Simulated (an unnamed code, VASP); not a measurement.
# MoSeS (2H-MoSSe bilayer, 2H (AA')) in two plane-wave programs, part 2 of 2

Wanted: the spread between two codes on one cell, functional and k mesh. Of the first pair: The structure shown is the start of the unnamed-code relaxation below; VASP solves that cell, so the two are compared at the walk's first step.

VASP 6.6.1 and the unnamed code.

So far: The structure; the unnamed code: relaxation, PBE with D3(BJ); VASP: single point, PBE with D3(BJ), start cell, pair 1.

### 3. VASP: single point, PBE with D3(BJ), start cell, pair 1 (continued)

Level of this step: PBE with D3(BJ), no spin polarisation; plane waves and PAW (Se, Mo_sv, S) (VASP).

Numbers of over 12 decimals in the logs are rounded to 6 here.

Parts of OUTCAR (step 3):

```text
ion  position               nearest neighbor table
   1  0.333  0.667  0.403-   3 2.61   3 2.61   3 2.61
   2  0.000  0.000  0.530-   4 2.61   4 2.61   4 2.61
   3  0.000  0.000  0.439-   5 2.46   5 2.46   5 2.46   1 2.61   1 2.61   1 2.61
   4  0.333  0.667  0.566-   6 2.46   6 2.46   6 2.46   2 2.61   2 2.61   2 2.61
   5  0.333  0.667  0.470-   3 2.46   3 2.46   3 2.46
   6  0.000  0.000  0.597-   4 2.46   4 2.46   4 2.46

  LATTYP: Found a hexagonal cell.
 ALAT       =     3.2500000000
 C/A-ratio  =    15.5803516923

 Subroutine GETGRP returns: Found  6 space group operations
 (whereof  6 operations were pure point group operations)

The static configuration has the point symmetry C_3v.

 Found     19 irreducible k-points:

   k-points           NKPTS =     19   k-points in BZ     NKDIM =     19   number of bands    NBANDS=     32

   dimension x,y,z NGX =    24 NGY =   24 NGZ =  336
   dimension x,y,z NGXF=    48 NGYF=   48 NGZF=  672

   ENCUT  =  400.0 eV  29.40 Ry    5.42 a.u.   5.30  5.30 82.57*2*pi/ulx,y,z

   NELECT =      52.0000    total number of electrons

 k-points in reciprocal lattice and weights: Automatic mesh
   0.00000000  0.00000000  0.00000000       0.007
   0.08333333  0.00000000  0.00000000       0.042
   0.16666667 -0.00000000  0.00000000       0.042
   0.25000000 -0.00000000  0.00000000       0.042
   0.33333333  0.00000000  0.00000000       0.042
   0.41666667  0.00000000  0.00000000       0.042
   0.50000000 -0.00000000  0.00000000       0.021
   0.08333333  0.08333333  0.00000000       0.042
   0.16666667  0.08333333  0.00000000       0.083
[...]
0.33333333  0.25000000  0.00000000       0.083
   0.33333333  0.33333333  0.00000000       0.014

 dipolmoment           0.000000      0.000000      0.071787 electrons x Angstroem

 average (electrostatic) potential at core
       1 -61.0359       2 -60.3984       3 -84.5972       4 -83.9456       5 -94.2057
       6 -93.5254

 E-fermi :  -1.9079

 k-point     1 :       0.0000    0.0000    0.0000
  band No.  band energies     occupation
    ...
     22      -3.8093      2.00000
     23      -3.1567      2.00000
     24      -3.1567      2.00000
     25      -2.8788      2.00000
     26      -2.3452      1.99968
     27      -0.2222      0.00000
     28      -0.2222      0.00000
     29      -0.0245      0.00000
     30      -0.0245      0.00000
     31       0.4590      0.00000
    ...

 k-point     2 :       0.0833    0.0000    0.0000
  band No.  band energies     occupation
    ...
     22      -3.8788      2.00000
     23      -3.3159      2.00000
     24      -3.2776      2.00000
     25      -2.8289      2.00000
     26      -2.4212      1.99993
     27      -0.4515      0.00000
     28      -0.3185      0.00000
     29      -0.2208      0.00000
     30      -0.0150      0.00000
     31       0.2313      0.00000
    ...

 k-point     3 :       0.1667   -0.0000    0.0000
  band No.  band energies     occupation
    ...
     22      -4.1100      2.00000
     23      -3.5568      2.00000
     24      -3.4644      2.00000
     25      -3.0979      2.00000
     26      -2.6359      2.00000
     27      -1.0600      0.00000
     28      -0.5170      0.00000
     29      -0.4808      0.00000
     30      -0.1678      0.00000
     31       0.1610      0.00000
    ...

 Edisp (eV)   -2.24579

  Total      -4.92423    -4.92423    -9.43833     0.00000     0.00000     0.00000
  in kB     -17.03299   -17.03300   -32.64734     0.00000     0.00000     0.00000
  external pressure =      -22.24 kB  Pullay stress =        0.00 kB

  energy-cutoff  :      400.00
  volume of cell :      463.19
      direct lattice vectors                 reciprocal lattice vectors
     3.250000000  0.000000000  0.000000000     0.307692308  0.177646209  0.000000000
    -1.625000000  2.814583000  0.000000000     0.000000000  0.355292418  0.000000000
     0.000000000  0.000000000 50.636143000     0.000000000  0.000000000  0.019748740

 POSITION                                       TOTAL-FORCE (eV/Angst)
 -----------------------------------------------------------------------------------
      0.00000      1.87639     20.40000         0.000000      0.000000      1.520236
      0.00000      0.00000     26.84307         0.000000      0.000000      1.476322
      0.00000      0.00000     22.20843         0.000000      0.000000     -0.391006
      0.00000      1.87639     28.65150         0.000000      0.000000     -0.419687
      0.00000      1.87639     23.79307        -0.000000      0.000000     -1.078903
      0.00000      0.00000     30.23614         0.000000      0.000000     -1.106962
 -----------------------------------------------------------------------------------
    total drift:                               -0.000000      0.001793     -0.000007

  FREE ENERGIE OF THE ION-ELECTRON SYSTEM (eV)
  ---------------------------------------------------
  free  energy   TOTEN  =       -43.7839931633 eV

  energy  without entropy=      -43.7839583939  energy(sigma->0) =      -43.78397578

 vacuum level on the upper side and lower side of the slab         3.665         2.245

 total charge
# of ion       s       p       d       tot
------------------------------------------
    1        1.482   2.286   0.052   3.820
    2        1.484   2.282   0.054   3.820
    3        2.264   6.177   3.846  12.286
    4        2.264   6.177   3.845  12.286
    5        1.364   2.306   0.000   3.670
    6        1.362   2.307   0.000   3.669
--------------------------------------------------
tot         10.220  21.534   7.797  39.551

[... 3 further parts left out ...]
```

This run has no spin polarisation, so a moment on Mo, if there is one, isn't seen.

### 4. Comparison

Known differences besides the potentials themselves: the unnamed code cuts the interaction across the vacuum, VASP repeats the sheet with a dipole correction (LDIPOL); the data sets hold 72 valence electrons in the unnamed code (on its default PAW (the set named soft_2) files) and 52 in VASP; the cutoff is 420 eV in the unnamed code and 400 eV in VASP. Total energies have different zeros and are not compared.

Forces (eV/Å; atoms numbered as in POSCAR):

```
atom       unnamed x, y, z          VASP x, y, z
 Se1   0.000, 0.000, 1.547   0.000, 0.000, 1.520
 Se2   0.000, 0.000, 1.502   0.000, 0.000, 1.476
 Mo3  0.000, 0.000, -0.420  0.000, 0.000, -0.391
 Mo4  0.000, 0.000, -0.448  0.000, 0.000, -0.420
  S5  0.000, 0.000, -1.076  0.000, 0.000, -1.079
  S6  0.000, 0.000, -1.105  0.000, 0.000, -1.107
```

The forces differ by 13 meV/Å r.m.s., which is 2.1 % of the r.m.s. force of 0.633 eV/Å (both taken over all components). Where the cell holds vacuum, a pressure given here is an average over it and none of the material.

### 5. The unnamed code: relaxation, PBE with D3(BJ)

This run makes the geometry at which the two programs are then compared.

The structure compared here is the end of the unnamed-code relaxation.

This is the run of step 2 again, met here at its other cell.

### 6. VASP: single point, PBE with D3(BJ), relaxed cell, pair 2

The same cell, functional, mesh and smearing now go to VASP, with its own data sets.

File INCAR:

```
SYSTEM = MoSeS
PREC = Accurate
ENCUT = 400
EDIFF = 1E-06
NELM = 120
ISMEAR = -1
SIGMA = 0.05
LREAL = .FALSE.
ALGO = Normal
GGA = PE
IVDW = 12
NBANDS = 32
LASPH = .TRUE.
LORBIT = 11
LWAVE = .FALSE.
LCHARG = .FALSE.
ISIF = 2
LDIPOL = .TRUE.
IDIPOL = 3
DIPOL = 0.5 0.5 0.501
LVHAR = .TRUE.
GGA_COMPAT = .FALSE.
EFERMI = MIDGAP
NELMDL = -8
KPAR = 2
```

File POSCAR:

```
MoSeS
1.0
    3.2142302082      0.0000000000      0.0000000000
   -1.6071151041      2.7836050139      0.0000000000
    0.0000000000      0.0000000000     50.6361427554
Se Mo S
2 2 2
Direct
    0.3333333333      0.6666666667      0.4067688279
    0.0000000000      0.0000000000      0.5295072714
    0.0000000000      0.0000000000      0.4405305801
    0.3333333333      0.6666666667      0.5632581362
    0.3333333333      0.6666666667      0.4708016196
    0.0000000000      0.0000000000      0.5935529291
```

File KPOINTS:

```
Automatic mesh
0
Gamma
12 12 1
0 0 0
```

PAW data sets: Se, Mo_sv and S (PBE family, release 64).

Command:

```bash
$ mpirun -np 2 vasp_std
```

Output:

```text
[banner, memory and clock lines left out]
running    2 mpi-ranks, on    1 nodes
[...]
LDA part: xc-table for (Slater+PW92), standard interpolation
 [... a notice as in an earlier step ...]

 POSCAR, INCAR and KPOINTS ok, starting setup
[...]
entering main loop
       N       E                     dE             d eps       ncg     rms          rms(c)
DAV:   1     0.399998055244E+03    0.40000E+03   -0.22654E+04  1608   0.102E+03
DAV:   2    -0.680106634386E+01   -0.40680E+03   -0.40016E+03  1712   0.267E+02
DAV:   3    -0.433226177772E+02   -0.36522E+02   -0.36289E+02  1504   0.770E+01
DAV:   4    -0.441470105611E+02   -0.82439E+00   -0.81967E+00  1576   0.125E+01
[...]
DAV:  28    -0.416926307750E+02   -0.19194E-05   -0.43644E-08   816   0.479E-04    0.185E-04
DAV:  29    -0.416926319220E+02   -0.11471E-05   -0.31217E-08   808   0.382E-04    0.105E-04
DAV:  30    -0.416926323397E+02   -0.41761E-06   -0.14275E-08   760   0.238E-04
   1 F= -.44054406E+02 E0= -.44054402E+02  d E =-.801635E-05
```

OUTCAR, selected parts (step 6):

```text
 Edisp (eV)   -2.36177

  Total      -0.13906    -0.13906    -0.13132     0.00000     0.00000    -0.00000
  in kB      -0.49177    -0.49177    -0.46442     0.00000     0.00000    -0.00000
  external pressure =       -0.48 kB  Pullay stress =        0.00 kB

 POSITION                                       TOTAL-FORCE (eV/Angst)
 -----------------------------------------------------------------------------------
     -0.00000      1.85574     20.59720        -0.000000      0.000000     -0.035878
      0.00000      0.00000     26.81221        -0.000000      0.000000     -0.035020
      0.00000      0.00000     22.30677        -0.000000      0.000000      0.041585
     -0.00000      1.85574     28.52122         0.000000     -0.000000      0.044385
     -0.00000      1.85574     23.83958        -0.000000      0.000000     -0.008228
      0.00000      0.00000     30.05523        -0.000000      0.000000     -0.006843
 -----------------------------------------------------------------------------------
    total drift:                                0.000000     -0.000000      0.000128

  FREE ENERGIE OF THE ION-ELECTRON SYSTEM (eV)
  ---------------------------------------------------
  free  energy   TOTEN  =       -44.0544057242 eV

  energy  without entropy=      -44.0543977078  energy(sigma->0) =      -44.05440172

[... 1 part as in an earlier step ...]

[... 2 further parts left out ...]
[key lines of the parts left out:]
E-fermi :  -1.7146
```

### 7. Comparison

What differs besides the data sets and the points named for the pairs above, as far as they apply: the data sets hold 72 valence electrons in the unnamed code (on its default PAW (the set named soft_2) files) and 52 in VASP. Total energies have different zeros and are not compared.

Both answers:

```
              quantity  unnamed  VASP  difference
gap on the k mesh (eV)   0.871  0.892      -0.021
```

The largest component of a force difference here is 45 meV/Å. A gap on the mesh is an upper bound, since the band edges may lie between its points. Where the cell holds vacuum, a pressure given here is an average over it and none of the material.

### 8. Outcome

| Item | Value |
| --- | --- |
| r.m.s. force difference (single point, PBE with D3(BJ), start cell, pair 1) | 2.1 % of the r.m.s. force |
| r.m.s. force difference (single point, PBE with D3(BJ), relaxed cell, pair 2) | 19 meV/Å |

The r.m.s. force difference is 19 meV/Å (single point, PBE with D3(BJ), relaxed cell, pair 2), beyond the 12 meV/Å picked in this series as the mark of a large difference. The data sets hold unlike numbers of valence electrons (72 in the unnamed code and 52 in VASP), so part of the differences may come from the potentials. What causes the difference of the single point, PBE with D3(BJ), relaxed cell, pair 2 pair stays open here. How closely two codes agree says nothing of how well the functional describes the real material.

[Lines on the potential files, build, host, timing and source positions are cut from VASP's logs without a mark.]

[Logs are printed without paths, hosts, clocks, repeated set-up lines and the standing remarks that a program may print on its own settings, such as how far it seeks lower states.]

[Hosts, paths, dates, database ids (printed as entryN), source tags and the programs' standing remarks are cut or masked in the printed files.]

[VASP runs that did not converge can be left out without a line of their own.]
